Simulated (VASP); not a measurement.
All values below come from PBE GGA, VASP's PBE PAW potentials (set 64) (plane waves; VASP 6.6.1).

VASP ran on this input.

**POSCAR**
```
Mg2Si
4.5799310
  0.0000000000   0.7071067228   0.7071067228
  0.7071067228   0.0000000000   0.7071067228
  0.7071067228   0.7071067228   0.0000000000
Mg Si
2 1
Cartesian
  0.3535533614   0.3535533614   0.3535533614
  1.0606600842   1.0606600842   1.0606600842
  0.0000000000   0.0000000000   0.0000000000
```

**KPOINTS**
```
kpoints
0
Monkhorst-Pack
  3 3 3
```

### INCAR
```
# general
SYSTEM=Mg2Si
PREC  =Accurate
ENCUT =400
LREAL =.False.
LASPH =.True.

# electronic loop
EDIFF =1E-6
NELM  =100
ALGO  =Normal

# smearing
ISMEAR=0
SIGMA =0.05

# functional
GGA   =PE

# ions
ISIF  =2

# output
LWAVE =.False.
LCHARG=.False.
```

POTCAR, in this order: Mg Si (PBE.64 set). Program: vasp_std.

The resulting files:

OSZICAR:
```
       N       E                     dE             d eps       ncg     rms          rms(c)
DAV:   1     0.715065724989E+01    0.71507E+01   -0.24783E+03    64   0.596E+02
DAV:   2    -0.875920162367E+01   -0.15910E+02   -0.15892E+02    96   0.652E+01
DAV:   3    -0.908359452963E+01   -0.32439E+00   -0.32439E+00    72   0.112E+01
DAV:   4    -0.908545452804E+01   -0.18600E-02   -0.18600E-02   112   0.105E+00
DAV:   5    -0.908545560757E+01   -0.10795E-05   -0.10795E-05    72   0.145E-02    0.367E+00
DAV:   6    -0.846055179590E+01    0.62490E+00   -0.15567E+00    88   0.519E+00    0.206E+00
DAV:   7    -0.837213828199E+01    0.88414E-01   -0.52177E-01    80   0.323E+00    0.960E-01
DAV:   8    -0.837334313509E+01   -0.12049E-02   -0.15315E-02    64   0.937E-01    0.227E-01
DAV:   9    -0.837336956750E+01   -0.26432E-04   -0.20255E-04   112   0.112E-01    0.185E-01
DAV:  10    -0.837358337535E+01   -0.21381E-03   -0.64848E-04    64   0.137E-01    0.105E-01
DAV:  11    -0.837356269922E+01    0.20676E-04   -0.32454E-05    64   0.295E-02    0.607E-02
DAV:  12    -0.837355667938E+01    0.60198E-05   -0.41345E-05    64   0.299E-02    0.518E-03
DAV:  13    -0.837355664502E+01    0.34359E-07   -0.13219E-06    88   0.759E-03
   1 F= -.83735566E+01 E0= -.83735566E+01  d E =-.524146E-14
```

OUTCAR:
```
------------------------ aborting loop because EDIFF is reached ----------------------------------------
  FORCE on cell =-STRESS in cart. coord.  units (eV):
  Direction    XX          YY          ZZ          XY          YZ          ZX
  --------------------------------------------------------------------------------------
  Total       -1.1363964     -1.1363964     -1.1363964     -0.0000000      0.0000000      0.0000000
  in kB      -26.8027107    -26.8027107    -26.8027107     -0.0000000      0.0000000      0.0000000
  external PRESSURE =     -26.8027107 kB  Pullay stress =       0.0000000 kB
  volume of cell :       67.93
      direct lattice vectors                 reciprocal lattice vectors
     0.000000000  3.238500000  3.238500000    -0.154392466  0.154392466  0.154392466
     3.238500000  0.000000000  3.238500000     0.154392466 -0.154392466  0.154392466
     3.238500000  3.238500000  0.000000000     0.154392466  0.154392466 -0.154392466
  FREE ENERGIE OF THE ION-ELECTRON SYSTEM (eV)
  ---------------------------------------------------
  free  energy   TOTEN  =        -8.3735566450 eV

  energy  without entropy=       -8.3735566450  energy(sigma->0) =       -8.37355665
```
(Selected blocks of OUTCAR.)

The compound is Mg2Si in the antifluorite structure. The cell was not relaxed at this level. The k-mesh is coarse (spacing up to 0.56 per Å, 2π included), so the numbers may not be converged in it. The run is one of a series of settings (KPOINTS 3×3×3 Monkhorst-Pack mesh against the base run), some of them coarse on purpose.
